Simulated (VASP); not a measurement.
```
CuZr
1.0
    3.25266     0.00000     0.00000
    0.00000     3.25266     0.00000
    0.00000     0.00000     3.25266
Zr Cu
1 1
Cartesian
  1.62633   1.62633   1.62633
  0.00000   0.00000   0.00000
```

The base run (VASP): PBE GGA, plane waves, VASP's PBE PAW potentials (set 64). Numerical set-up: 400 eV cut-off, 10×10×10 Γ-centred mesh, first-order Methfessel-Paxton smearing of 0.10 eV, potentials Zr_sv Cu.

One setting is varied; ΔE counts from the most expensive setting. The base run took about 30 core-seconds. The timings are rough (shared machines, no repeats); factors under 2 mean little.

Pressures at a finite cut-off, here 400 eV, hold a Pulay part, which wasn't tested here.

```json
[
 {"setting": "KPOINTS 1×1×1 Γ-centred mesh", "cost over the base run": "about 1/6", "electronic steps": "13", "ΔE (meV/atom)": "-2032.7", "pressure (GPa)": "-10.97"},
 {"setting": "KPOINTS 7×7×7 Γ-centred mesh", "cost over the base run": "within a factor of 2", "electronic steps": "16", "ΔE (meV/atom)": "9.5", "pressure (GPa)": "2.71"},
 {"setting": "KPOINTS 9×9×9 Γ-centred mesh", "cost over the base run": "within a factor of 2", "electronic steps": "16", "ΔE (meV/atom)": "-2.6", "pressure (GPa)": "2.17"},
 {"setting": "base run", "cost over the base run": "reference", "electronic steps": "15", "ΔE (meV/atom)": "-3.5", "pressure (GPa)": "1.91"},
 {"setting": "KPOINTS 12×12×12 Γ-centred mesh", "cost over the base run": "within a factor of 2", "electronic steps": "15", "ΔE (meV/atom)": "0.2", "pressure (GPa)": "1.95"},
 {"setting": "KPOINTS 13×13×13 Γ-centred mesh", "cost over the base run": "within a factor of 2", "electronic steps": "15", "ΔE (meV/atom)": "-1.2", "pressure (GPa)": "1.93"},
 {"setting": "KPOINTS 16×16×16 Γ-centred mesh", "cost over the base run": "about 2 times", "electronic steps": "15", "ΔE (meV/atom)": "0.0", "pressure (GPa)": "2.00"}
]
```

Left out are runs that failed, have no time on record or changed the cell.

The structure comes from a computed database's ZrCu entry (Pm-3m); how it stands against other phases isn't given here. The cell was not relaxed at this level.
